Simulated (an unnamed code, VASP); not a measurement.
## CdS: VASP beside the unnamed code

One calculation is typed for both programs; each brings its own data sets. How far apart do they land? The cell is generated by rule, not measured, and may not be a known phase. The structure shown is the end of the unnamed-code relaxation below.

Main program and level: unnamed code; plane waves, with VASP 6.6.1 beside it; LDA.

The structure was built from a prototype and need not be the compound's stable phase.

### Step 1. Starting point

Symmetry: I-4m2, No. 119, tetragonal system. Conventional cell: a = 4.200 Å, b = 4.200 Å, c = 5.471 Å, α = 90.00°, β = 90.00°, γ = 90.00°. Cd has 4 S at 2.51 Å nearest. Nearest to S lie 4 Cd at 2.51 Å. Farther neighbours and most contacts between anions are not listed.

### Step 2. The unnamed code: relaxation, LDA

The unnamed code runs on its default PAW (the set named soft_2) files.

This run makes the geometry at which the two programs are then compared.

Contents of input.yaml:

```yaml
crystal:
  lattice:
    - [4.2, 0.0, 0.0]
    - [0.0, 4.2, 0.0]
    - [0.0, 0.0, 5.9402121266]
  atoms:
    - { symbol: Cd, position: [0.0, 0.0, 0.0] }
    - { symbol: S, position: [0.5, 0.0, 0.25] }
    - { symbol: Cd, position: [0.5, 0.5, 0.5] }
    - { symbol: S, position: [0.0, 0.5, 0.75] }
kpoints:
  mp_grid: { grid: [6, 6, 4] }
scf:
  occupations: { method: fixed }
  max_iter: 120
hamiltonian:
  xc: lda
output: {}
relax:
  f_tol: 0.01
  max_steps: 40
  cell: { fix: [a, b, angles] }
```

On the command line:

```
$ dft run input.yaml --threads 4 --pin off --max-ram 10240MiB --backend cpu --events-out ev --progress --plain --runs-dir out
```

Numbers of over 12 decimals in the logs are rounded to 6 here.

The log of the run:

```text
Engine: dft, aarch64-unknown-linux-gnu
Pseudopotentials: kind: paw
Pseudopotential: Cd, paw, valence charge 20, recommended cutoff 420 eV (normal), Cd.paw
Pseudopotential: S, paw, valence charge 6, recommended cutoff 420 eV (normal), S.paw
Functional definition: SPW92
  exchange = slater_x
  correlation = pw_c
Crystal: 4 atoms, lattice volume = 104.785 Å³
Basis set: ecut = 420 eV, 1999 PW (Γ)
Bands: 32, of which v1, the nominal top of the filled ones, is band 26 counted from 1 (25 counted from 0)
Symmetry: 16 space group operations
Space group: I-4m2 (ITA 119), of the structure as read, at distance tolerance 4.7e-5 Å
k-points: 30 of 144 (time reversal used)
Non-local potential: Cd, projectors of the file, l = 0: 3, l = 1: 2, l = 2: 2, l = 3: 1
Non-local potential: S, projectors of the file, l = 0: 2, l = 1: 2, l = 2: 2
PAW form: soft (Blöchl's): semilocal exchange-correlation on the pseudo side does not see the compensation charge
PAW frozen core: Cd, regenerated for the run's functional, and the local potential with it (the file was generated under x = pbe(κ = 0.804, μ = 0.219515), c = pbe(β = 0.066725))
PAW frozen core: S, regenerated for the run's functional, and the local potential with it (the file was generated under x = pbe(κ = 0.804, μ = 0.219515), c = pbe(β = 0.066725))
PAW one-centre angular grid: Cd, 590 points (default); XC on 64 Gauss nodes
PAW one-centre angular grid: S, 110 points (default); XC on 64 Gauss nodes
Initial density: superposition of atomic densities (neutral atoms: chi_scale 0, normalization atom), corrected by the library's trained network
Initial wavefunctions: pseudopotential atomic-orbital guess
Functional: x = slater, c = lda
SCF iter   1: F=—  HF=-17977.147409 eV  |F-HF|=—  |Δ(HF+E_count)|=         —  Δρ=8.36e-3  dr2=7.74e-2  ethr=1.77e-3  ⟨swp⟩=5.0  Hψ=3244  notcnv=0  defer=109
preconditioner: auto → Resta (q_TF=auto, 2.428 Å⁻¹)  ε∞=4.8  [insulator: Δε(μ)=0.638 eV  Ē_g=11.236 eV  n_scr=28 (ndim 8)  ℏωp=21.8 eV  f_vac=0.147  ε∞_Penn≈4.8]
SCF iter   2: F=—  HF=-17977.126613 eV  |F-HF|=—  |Δ(HF+E_count)|=   2.08e-2  Δρ=3.38e-3  dr2=1.36e-2  ethr=1.49e-4  ⟨swp⟩=3.0  Hψ=1769  notcnv=0  defer=120
SCF iter   3: F=—  HF=-17977.122659 eV  |F-HF|=—  |Δ(HF+E_count)|=   3.95e-3  Δρ=9.39e-4  dr2=8.84e-4  ethr=2.61e-5  ⟨swp⟩=2.0  Hψ=1146  notcnv=0  defer=60
automatic band count: iteration 3 solves 30 bands in place of 32: the levels show a gap, and the empty bands left out lie too high to hold charge; the band table lists the bands solved (type scf.n_extra_bands for more)
SCF iter   4: F=—  HF=-17977.122512 eV  |F-HF|=—  |Δ(HF+E_count)|=   1.47e-4  Δρ=2.71e-4  dr2=1.09e-4  ethr=1.70e-6  ⟨swp⟩=2.1  Hψ=1446  notcnv=0  defer=60
SCF iter   5: F=—  HF=-17977.122517 eV  |F-HF|=—  |Δ(HF+E_count)|=   5.57e-6  Δρ=8.52e-5  dr2=9.35e-6  ethr=2.10e-7  ⟨swp⟩=3.0  Hψ=1632  notcnv=0
SCF iter   6: F=—  HF=-17977.122520 eV  |F-HF|=—  |Δ(HF+E_count)|=   3.14e-6  Δρ=1.26e-5  dr2=2.27e-7  ethr=1.80e-8  ⟨swp⟩=1.9  Hψ=981  notcnv=0
SCF iter   7: F=-17977.122521 eV  HF=-17977.122521 eV  |F-HF|=2.38e-9  |Δ(HF+E_count)|=   1.77e-7  Δρ=2.87e-6  dr2=8.51e-9  ethr=1.92e-10  ⟨swp⟩=4.0  Hψ=3038  notcnv=0
SCF 1 converged in 7 iterations: F = -17977.122521 eV  dr2 = 8.51e-9
  greatest PAW one-centre occupation: 1.000 electrons in one spin orbital (limit 2), on the Cd atom at site 2 (counted from 0), in its partial waves of l = 0
relax step   1: F+E_penalty+E_count = -17977.12252054 eV  Δ(F+E_penalty+E_count) = +0.000e0 eV  max|allowed force component| = 2.776e-17 eV/Å  Δτ_max = 0.0000 Å  P = -5.152 GPa  Ω = 104.785 Å³  fix = [a, b, alpha, beta, gamma]  reactions: a -5.146, b -5.146 GPa  (7 SCF iters, dr2 threshold 1.00e-7 eV, accepted)
[...]
relax step   2: F+E_penalty+E_count = -17977.23920534 eV  Δ(F+E_penalty+E_count) = -1.167e-1 eV  max|allowed force component| = 2.429e-17 eV/Å  Δτ_max = 0.0000 Å  P = -2.778 GPa  Ω = 99.677 Å³  energy of the carried Pulay correction = +5.046e-4 eV  fix = [a, b, alpha, beta, gamma]  reactions: a -3.131, b -3.131 GPa  (6 SCF iters, dr2 threshold 4.00e-7 eV, accepted)
[...]
relax step   3: F+E_penalty+E_count = -17977.26009810 eV  Δ(F+E_penalty+E_count) = -2.089e-2 eV  max|allowed force component| = 4.857e-17 eV/Å  Δτ_max = 0.0000 Å  P = -0.833 GPa  Ω = 96.253 Å³  energy of the carried Pulay correction = +8.572e-4 eV  fix = [a, b, alpha, beta, gamma]  reactions: a -1.335, b -1.335 GPa  (6 SCF iters, dr2 threshold 4.00e-7 eV, accepted)
[...]
relax step   4: F+E_penalty+E_count = -17977.26020748 eV  Δ(F+E_penalty+E_count) = -1.094e-4 eV  max|allowed force component| = 1.501e-16 eV/Å  Δτ_max = 0.0000 Å  P = -0.993 GPa  Ω = 96.515 Å³  energy of the carried Pulay correction = +8.298e-4 eV  fix = [a, b, alpha, beta, gamma]  reactions: a -1.487, b -1.487 GPa  (4 SCF iters, dr2 threshold 7.37e-8 eV, accepted)
[...]
relax step   5: F+E_penalty+E_count = -17977.25937756 eV  Δ(F+E_penalty+E_count) = +8.299e-4 eV  max|allowed force component| = 1.652e-16 eV/Å  Δτ_max = 0.0000 Å  P = -0.993 GPa  Ω = 96.515 Å³  fix = [a, b, alpha, beta, gamma]  reactions: a -1.485, b -1.485 GPa  stress off target by 7.47e-3 GPa on what of the cell is left free  SCF on the basis re-selected at this cell (its energy is not comparable with the rows above)  (6 SCF iters)
basis re-selected at this cell: Δ(F+E_penalty+E_count) = +8.299e-4 eV, ΔP = -0.000 GPa vs the last step (what re-selecting the basis moved, of the pressure what is left beyond the Pulay correction that the steps carried, after the strain that the cell walked since its last selection, with what the two solves' SCF thresholds leave and, on support functions, any second-order correction that the steps lacked; it is no m [...]
SCF converged after 6 iterations
Free energy (F): -17977.259378 eV
Harris-Foulkes:  -17977.259378 eV  (|F-HF|=0.00e0)
Internal energy: -17977.259378 eV  (E = F + TS)
E sigma→0 (E₀):  -17977.259378 eV
Fermi energy:    7.162862 eV
--- Per-component energies (eV) ---
  E_band       = -1010.724043
  E_kinetic    = 1224.890502
  E_local      = -7946.328808  (includes V_loc(G=0)·N_el)
  E_nonlocal   = 140.851062
  E_hartree    = 3640.867464
  E_xc         = -543.434199
  E_vxc        = -618.123766  (∫ρ·V_xc dr)
  E_paw        = -9032.532065  (= ΣΔE_a)
  E_vpaw       = -1093.748229  (= ΣTr[D̂ρ^β])
  E_aug_tail   = 0.000026  (compensation charges beyond the density's cutoff)
  E_ewald      = -5463.412893
  E_core_change = 1.839533  (= ΣΔE_core)
  E_smearing   = -0.000000  (= −TS)
  E_closure    = -0.000000  (closes the sum)
  Σ components = -17977.259378   (vs F -17977.259378, Δ=0.00e0)
--- Forces (eV/Å), atoms counted from 1 ---
  atom   1  Cd    -0.00000000     0.00000000     0.00000000
  atom   2  S      0.00000000    -0.00000000    -0.00000000
  atom   3  Cd    -0.00000000     0.00000000     0.00000000
  atom   4  S      0.00000000    -0.00000000    -0.00000000
  max |Σ_I F_I| component: 1.25e-16 eV/Å
--- Stress (GPa, compression-positive) ---
       -1.485496       0.000000       0.000000
        0.000000      -1.485496       0.000000
        0.000000       0.000000      -0.007475
  P = ⅓ Tr σ = -0.9928 GPa (-9.928 kbar)
--- Relaxed structure (4 steps of the walk, 4 accepted, 1 SCFs on fresh bases) ---
  F+E_penalty+E_count = -17977.25937756 eV   max|allowed force component| = 1.652e-16 eV/Å   (the final SCF, on the basis selected at the relaxed cell)
  cell:  # Å, volume = 96.5150 Å³
    - [4.2, 0.0, 0]
    - [0.0, 4.2, 0]
    - [0, 0, 5.471370]
  atoms:
    - { symbol: Cd, position: [0, 0, 0] }
    - { symbol: S, position: [0.5, 0, 0.25] }
    - { symbol: Cd, position: [0.5, 0.5, 0.5] }
    - { symbol: S, position: [0, 0.5, 0.750000] }
```

Wall time 6.2 s (4 threads of Arm Neoverse V2, shared host); peak memory 0.45 GiB.

Reading the cycles: dr2 is the Hartree energy of the density residual (eV), the measure of convergence; HF is the Harris–Foulkes estimate of the energy, which meets the free energy F at convergence.

### Step 3. VASP: single point, LDA

The same cell, functional (in two slightly different forms) and mesh now go to VASP, with its own data sets.

Lines of VASP's logs that name or quote its potential files are left out.

Contents of INCAR:

```
SYSTEM = CdS
PREC = Accurate
ENCUT = 500
EDIFF = 1E-06
NELM = 120
ISMEAR = 0
SIGMA = 0.01
LREAL = .FALSE.
ALGO = Normal
GGA = CA
NBANDS = 24
LORBIT = 11
LWAVE = .FALSE.
LCHARG = .FALSE.
ISIF = 2
LASPH = .TRUE.
GGA_COMPAT = .FALSE.
EFERMI = MIDGAP
```

Contents of POSCAR:

```
CdS
1.0
    4.2000000000      0.0000000000      0.0000000000
    0.0000000000      4.2000000000      0.0000000000
    0.0000000000      0.0000000000      5.4713696316
Cd S
2 2
Direct
    0.0000000000      0.0000000000      0.0000000000
    0.5000000000      0.5000000000      0.5000000000
    0.5000000000      0.0000000000      0.2500000000
    0.0000000000      0.5000000000      0.7500000000
```

Contents of KPOINTS:

```
Automatic mesh
0
Gamma
6 6 4
0 0 0
```

Potentials, in the order of the species: Cd and S (LDA family, release 64).

On the command line:

```
$ mpirun -np 1 vasp_std
```

The log of the run:

```text
[banner, memory and clock lines left out]
running    1 mpi-ranks, on    1 nodes
 distrk:  each k-point on    1 cores,    1 groups
 distr:  one band on    1 cores,    1 groups

 POSCAR found type information on POSCAR CdS
 POSCAR found :  2 types and       4 ions
 LDA part: xc-table for (Slater(with rela. corr.)+CA(PZ))
 , standard interpolation
 POSCAR, INCAR and KPOINTS ok, starting setup
 FFT: planning ... GRIDC
 FFT: planning ... GRID_SOFT
 FFT: planning ... GRID
 WAVECAR not read
 entering main loop
       N       E                     dE             d eps       ncg     rms          rms(c)
DAV:   1     0.246770915955E+03    0.24677E+03   -0.17618E+04  1456   0.134E+03
DAV:   2    -0.285363098780E+01   -0.24962E+03   -0.24179E+03  1664   0.340E+02
DAV:   3    -0.156988727712E+02   -0.12845E+02   -0.12801E+02  1768   0.787E+01
DAV:   4    -0.158232751535E+02   -0.12440E+00   -0.12436E+00  1712   0.762E+00
DAV:   5    -0.158253010093E+02   -0.20259E-02   -0.20256E-02  1808   0.932E-01    0.121E+01
DAV:   6    -0.148374571108E+02    0.98784E+00   -0.20928E+00  1880   0.158E+01    0.928E+00
DAV:   7    -0.148031683394E+02    0.34289E-01   -0.70558E-01  1728   0.476E+00    0.398E+00
DAV:   9    -0.147884493243E+02    0.25507E-02   -0.22027E-02  1800   0.189E+00    0.136E-01
DAV:  10    -0.147882242945E+02    0.22503E-03   -0.12203E-03  1784   0.363E-01    0.771E-02
DAV:  11    -0.147882330027E+02   -0.87082E-05   -0.87293E-05  1664   0.620E-02    0.914E-02
DAV:  12    -0.147882547232E+02   -0.21720E-04   -0.99667E-05  1568   0.437E-02    0.153E-01
DAV:  13    -0.147882740912E+02   -0.19368E-04   -0.32526E-05  1712   0.525E-02    0.199E-01
DAV:  14    -0.147882806487E+02   -0.65575E-05   -0.32083E-06  1360   0.178E-02    0.203E-01
DAV:  15    -0.147882865619E+02   -0.59132E-05   -0.79057E-07   840   0.537E-03    0.212E-01
DAV:  16    -0.147882871334E+02   -0.57144E-06   -0.13446E-07   800   0.277E-03
   1 F= -.14788287E+02 E0= -.14788287E+02  d E =0.000000E+00
```

From OUTCAR (step 3):

```text
ion  position               nearest neighbor table
   1  0.000  0.000  0.000-   3 2.51   4 2.51   4 2.51   3 2.51
   2  0.500  0.500  0.500-   3 2.51   4 2.51   3 2.51   4 2.51
   3  0.500  0.000  0.250-   1 2.51   2 2.51   2 2.51   1 2.51
   4  0.000  0.500  0.750-   1 2.51   2 2.51   1 2.51   2 2.51

  LATTYP: Found a simple tetragonal cell.
 ALAT       =     4.2000000000
 C/A-ratio  =     1.3027070551

 Subroutine GETGRP returns: Found  8 space group operations
 (whereof  8 operations were pure point group operations)

The static configuration has the point symmetry D_2d.

 Found     30 irreducible k-points:

   k-points           NKPTS =     30   k-points in BZ     NKDIM =     30   number of bands    NBANDS=     24

   dimension x,y,z NGX =    32 NGY =   32 NGZ =   40
   dimension x,y,z NGXF=    64 NGYF=   64 NGZF=   80

   ENCUT  =  500.0 eV  36.75 Ry    6.06 a.u.   7.66  7.66  9.98*2*pi/ulx,y,z

   NELECT =      36.0000    total number of electrons

 k-points in reciprocal lattice and weights: Automatic mesh
   0.00000000  0.00000000  0.00000000       0.007
   0.16666667  0.00000000  0.00000000       0.028
   0.33333333  0.00000000  0.00000000       0.028
   0.50000000  0.00000000  0.00000000       0.014
   0.16666667  0.16666667  0.00000000       0.028
   0.33333333  0.16666667  0.00000000       0.056
   0.50000000  0.16666667  0.00000000       0.028
   0.33333333  0.33333333  0.00000000       0.028
   0.50000000  0.33333333  0.00000000       0.028
[...]
0.50000000  0.33333333  0.50000000       0.028
   0.50000000  0.50000000  0.50000000       0.007

 average (electrostatic) potential at core
       1 -39.9424       2 -39.9424       3 -89.6731       4 -89.6731

 E-fermi :   1.9038

 k-point     1 :       0.0000    0.0000    0.0000
  band No.  band energies     occupation
    ...
     14      -0.8696      2.00000
     15      -0.8696      2.00000
     16       1.2816      2.00000
     17       1.2816      2.00000
     18       1.5017      2.00000
     19       2.3059      0.00000
     20       4.4575      0.00000
     21       5.0738      0.00000
     22       7.7612      0.00000
     23       7.7612      0.00000
    ...

 k-point     2 :       0.1667    0.0000    0.0000
  band No.  band energies     occupation
    ...
     14      -1.1863      2.00000
     15      -0.6929      2.00000
     16       0.1666      2.00000
     17       1.1532      2.00000
     18       1.1827      2.00000
     19       3.3239      0.00000
     20       4.8369      0.00000
     21       5.7407      0.00000
     22       7.4956      0.00000
     23       7.9233      0.00000
    ...

 k-point     3 :       0.3333    0.0000    0.0000
  band No.  band energies     occupation
    ...
     14      -1.2138      2.00000
     15      -1.2121      2.00000
     16      -0.2295      2.00000
     17       0.2977      2.00000
     18       0.8687      2.00000
     19       4.5517      0.00000
     20       5.2971      0.00000
     21       6.9249      0.00000
     22       7.3621      0.00000
     23       8.0495      0.00000
    ...

  Total       -0.4045716     -0.4045716      0.4532770      0.0000000      0.0000000      0.0000000
  in kB       -6.7160095     -6.7160095      7.5245350      0.0000000      0.0000000      0.0000000
  external PRESSURE =      -1.9691614 kB  Pullay stress =       0.0000000 kB

  energy-cutoff  :      500.00
  volume of cell :       96.51
      direct lattice vectors                 reciprocal lattice vectors
     4.200000000  0.000000000  0.000000000     0.238095238  0.000000000  0.000000000
     0.000000000  4.200000000  0.000000000     0.000000000  0.238095238  0.000000000
     0.000000000  0.000000000  5.471369632     0.000000000  0.000000000  0.182769593

 POSITION                                       TOTAL-FORCE (eV/Angst)
 -----------------------------------------------------------------------------------
      0.00000      0.00000      0.00000         0.000000      0.000000      0.000000
      2.10000      2.10000      2.73568         0.000000     -0.000000     -0.000000
      2.10000      0.00000      1.36784        -0.000000     -0.000000      0.000000
      0.00000      2.10000      4.10353        -0.000000      0.000000      0.000000
 -----------------------------------------------------------------------------------
    total drift:                               -0.000000      0.000000     -0.000000

  FREE ENERGIE OF THE ION-ELECTRON SYSTEM (eV)
  ---------------------------------------------------
  free  energy   TOTEN  =       -14.7882871334 eV

  energy  without entropy=      -14.7882871334  energy(sigma->0) =      -14.78828713

 total charge
# of ion       s       p       d       tot
------------------------------------------
    1        0.446   0.348   9.554  10.347
    2        0.446   0.348   9.554  10.347
    3        1.323   2.387   0.000   3.710
    4        1.323   2.387   0.000   3.710
--------------------------------------------------
tot          3.538   5.470  19.107  28.115

[... 3 further parts left out ...]
```

The run ends at a pressure of -0.20 GPa.

### Step 4. Comparison

Known differences besides the potentials themselves: the two LDA forms differ slightly; fixed occupations in the unnamed code, narrow Gaussian smearing in VASP; the data sets hold 52 valence electrons in the unnamed code (on its default PAW (the set named soft_2) files) and 36 in VASP; the cutoff is 420 eV in the unnamed code and 500 eV in VASP; VASP's log shows a relativistic correction to its local exchange, the unnamed code's none; the unnamed code's pressure holds a Pulay correction, VASP's none. Total energies have different zeros and are not compared.

Compared:

```
              quantity  unnamed  VASP  difference
        pressure (GPa)   -0.99  -0.20       -0.80
gap on the k mesh (eV)   0.771  0.804      -0.034
```

A gap on the mesh is an upper bound, since the band edges may lie between its points. VASP's last cycles still show a density residual of 2e-02, so its state may not be settled.

### Step 5. Outcome

```json
{
  "difference in gap on the k mesh (single point, LDA)": "-0.034 eV",
  "difference in pressure (single point, LDA)": "-0.80 GPa"
}
```

**Reading.** The difference in pressure is -0.80 GPa (single point, LDA), within the 1 GPa picked in this series as the mark of a large difference. The data sets hold unlike numbers of valence electrons (52 in the unnamed code and 36 in VASP), so part of the differences may come from the potentials. How closely two codes agree says nothing of how well the functional describes the real material.

[Lines on the potential files, build, host, timing and source positions are cut from VASP's logs without a mark.]

[Logs are printed without paths, hosts, clocks, repeated set-up lines and the standing remarks that a program may print on its own settings, such as how far it seeks lower states.]

[Hosts, paths, dates, database ids (printed as entryN), source tags and the programs' standing remarks are cut or masked in the printed files.]

[VASP runs that did not converge can be left out without a line of their own.]
